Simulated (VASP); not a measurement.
Given:

```xyz
4
Lattice="1.8105 -3.2532 0.0000 1.8105 3.2532 0.0000 0.0000 0.0000 5.6995" Properties=species:S:1:pos:R:3 pbc="T T T"
Mn     0.0000     0.0000     2.8497
Mn     0.0000     0.0000     0.0000
As     1.8105     1.0844     1.4249
As     1.9043    -1.0844     4.2746
```
Starting moments (μB, in the order of the record's atoms Mn Mn As As): 3.6 3.6 0.0 0.0.

All values below come from PBE GGA, VASP's PBE PAW potentials (set 64) (plane waves; VASP 6.6.1). Numerical set-up: LREAL = Auto, 400 eV cut-off, 9×9×5 Γ-centred mesh, first-order Methfessel-Paxton smearing of 0.10 eV, potentials Mn_pv As.

The moments were started parallel, and other spin orders were not tried in this run.

Predict the cell moment, energy per atom (σ→0), pressure, largest force, band gap (on the k-mesh) with the smallest direct gap where there is one.

```
Item                                                         Value
------------------------  ----------------------------------------
band gap (on the k-mesh)  none (metal, semimetal or under 0.01 eV)
cell moment                                                6.11 μB
energy per atom (σ→0)                           -679.9 kJ/mol-atom
pressure                                                 -3.42 GPa
largest force                                      0.01346 Ha/bohr
```

Give the moment on each site (PAW-sphere projection).

```json
[
 {"site": "Mn1", "moment (μB)": "3.13"},
 {"site": "Mn2", "moment (μB)": "3.13"},
 {"site": "As3", "moment (μB)": "-0.13"},
 {"site": "As4", "moment (μB)": "-0.13"}
]
```

Total energies compare only between runs with the same potentials, cut-off and functional.

The compound is MnAs in the NiAs type structure. The cell was not relaxed at this level, atoms are displaced from their ideal sites. The run is one of a series of settings (LREAL = Auto against the base run), some of them coarse on purpose.
